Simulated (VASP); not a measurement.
Data:

```
CELL_PARAMETERS angstrom
      2.04204    -3.53692     0.00000
      2.04204     3.53692     0.00000
      0.00000     0.00000     5.38290
ATOMIC_POSITIONS crystal
  Te 0.33333 0.66667 0.25325
  Te 0.65253 0.34747 0.74675
  Pt 0.00000 0.00000 0.00000
```

Level of theory: PBE GGA, VASP's PBE PAW potentials (set 64) (plane waves; VASP). Numerical set-up: 480 eV cut-off, 8×8×6 Γ-centred mesh, first-order Methfessel-Paxton smearing of 0.10 eV, potentials Te Pt.

Question: Which forces act on the atoms, in eV/Å?

Answer: 
```tsv
atom	Fx	Fy	Fz
Te1	0.000	-0.027	0.023
Te2	0.000	-0.465	-0.079
Pt3	0.000	0.492	0.057
```

Question: Give the stress tensor in GPa (positive for a compressed cell).

Answer: 
```
 0.87   0.00   0.00
 0.00  -0.13   1.10
 0.00   1.10  -0.01
```
The pressure is its mean diagonal, 0.24 GPa.

The compound is PtTe2 in the 1T layered structure. This cell was strained or had an atom moved on purpose.
